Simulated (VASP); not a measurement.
These are B3LYP hybrid, VASP's PBE PAW potentials (set 64) (plane waves; VASP 6.6.1) run settings.

VASP input:

**KPOINTS**
```
Automatic mesh
0
Gamma
3 3 3
0 0 0
```

**POSCAR**
```
AlN
1.0
  3.1107570000   0.0000000000   0.0000000000
 -1.5553790000   2.6939940000   0.0000000000
  0.0000000000   0.0000000000   4.9883630000
Al N
2 2
Cartesian
  1.5553798887   0.8979971020   2.4906397623
 -0.0000018887   1.7959968980   4.9848212623
  1.5553798887   0.8979971020   4.3933011777
 -0.0000018887   1.7959968980   1.8991196777
```

**INCAR**
```
ENCUT  =  400   # plane-wave cut-off (eV)
LHFCALC  =  T
AGGAX  =  0.72
ISIF  =  2   # forces and stress, cell fixed
LCHARG  =  F
ALGO  =  Normal
LWAVE  =  F
AGGAC  =  0.81
PREC  =  Accurate
HFRCUT  =  -1
EDIFF  =  1E-6
PRECFOCK  =  Fast
ISYM  =  3
AEXX  =  0.2
GGA  =  B3
LASPH  =  T
ISMEAR  =  -1   # Fermi-Dirac
NELM  =  100   # most electronic steps
SIGMA  =  0.05   # width (eV)
LREAL  =  F   # projection in real space or not
SYSTEM  =  AlN
ALDAC  =  0.19
```

POTCAR, in this order: Al N (PBE.64 set). Program: vasp_std.

Problem. What will the output report for the number of irreducible k-points (NKPTS), largest plane-wave count, number of space-group operations, FFT grid (NGX, NGY, NGZ)?

Solution. 
| Property | Result |
|---|---|
| number of irreducible k-points (NKPTS) | 6 |
| largest plane-wave count | 765 |
| number of space-group operations | 12 |
| FFT grid (NGX, NGY, NGZ) | 20 × 20 × 36 |

The structure comes from a computed database's AlN entry; how it stands against other phases isn't given here. The cell was not relaxed at this level. The k-mesh is coarse (spacing up to 0.78 per Å, 2π included), so energies and gaps from such a run may not be converged in it; the counts above are exact for this setup. The run is one of a series of settings (AEXX = 0.2, AGGAC = 0.81, AGGAX = 0.72, ALDAC = 0.19, GGA = B3, HFRCUT = -1, ISYM = 3, LHFCALC = .TRUE., PRECFOCK = Fast, KPOINTS 3×3×3 Γ-centred mesh against the base run), some of them coarse on purpose.
